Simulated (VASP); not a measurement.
All values below come from rev-vdW-DF2, VASP's PBE PAW potentials (set 64) (plane waves; VASP 6.6.1).

VASP input:

**KPOINTS**
```
Automatic mesh
0
Gamma
7 7 7
0 0 0
```

POSCAR:
```
MnS
1.0
  5.0755600565   2.5284688887   2.5284688887
  2.5284688887   5.0755600565   2.5284688887
  2.5284688887   2.5284688887   5.0755600565
Mn S
2 2
Direct
  0.0000000000   0.0000000000   0.0000000000
  0.5000000000   0.5000000000   0.5000000000
  0.2500000000   0.2500000000   0.2500000000
  0.7500000000   0.7500000000   0.7500000000
```

### INCAR
```
! general
SYSTEM   = MnS
PREC     = Accurate
ENCUT    = 520   ! plane-wave cut-off (eV)
LREAL    = .False.   ! projection in real space or not
LASPH    = .True.   ! aspherical one-centre terms

! electronic loop
EDIFF    = 1E-6   ! SCF stop (eV)
NELM     = 100
ALGO     = Normal   ! blocked Davidson
LMAXMIX  = 4

! smearing
ISMEAR   = 0
SIGMA    = 0.05   ! width (eV)

! functional
GGA      = MK
LUSE_VDW = .True.
AGGAC    = 0.0
PARAM1   = 0.1234568
PARAM2   = 0.7114
ZAB_VDW  = -1.8867

! spin
ISPIN    = 2
MAGMOM   = 4.1 -4.1 2*0.0

! ions
IBRION   = 2   ! conjugate gradients
NSW      = 60   ! most ionic steps
ISIF     = 3   ! ions, shape and volume
EDIFFG   = -0.02

! output
LWAVE    = .False.
LCHARG   = .False.
LORBIT   = 10
```

POTCAR, in this order: Mn_pv S (PBE.64 set). Program: vasp_std.

**Question.** Predict the energy per atom (σ→0).

**Answer.** 
The energy per atom (σ→0) is -5.006 eV/atom.

File OSZICAR:
```
...
DAV:  10    -0.200235734948E+02   -0.18937E-02   -0.10240E-02  4987   0.658E-01    0.187E-01
DAV:  11    -0.200236484573E+02   -0.74963E-04   -0.92213E-04  4766   0.220E-01    0.116E-01
DAV:  12    -0.200237143957E+02   -0.65938E-04   -0.24092E-04  4983   0.963E-02    0.878E-02
DAV:  13    -0.200237432029E+02   -0.28807E-04   -0.12041E-05  4503   0.296E-02    0.491E-02
DAV:  14    -0.200237689694E+02   -0.25767E-04   -0.10653E-05  4433   0.250E-02    0.104E-02
DAV:  15    -0.200237670796E+02    0.18898E-05   -0.47251E-07  2864   0.666E-03    0.344E-03
DAV:  16    -0.200237670458E+02    0.33809E-07   -0.90300E-08  2507   0.259E-03
   1 F= -.20023767E+02 E0= -.20023767E+02  d E =-.200238E+02  mag=    -0.0000
```

The compound is MnS in the rock salt, AFM-II order structure. It was relaxed first, which changed the volume by -8 %. The start is the result of an earlier pass.
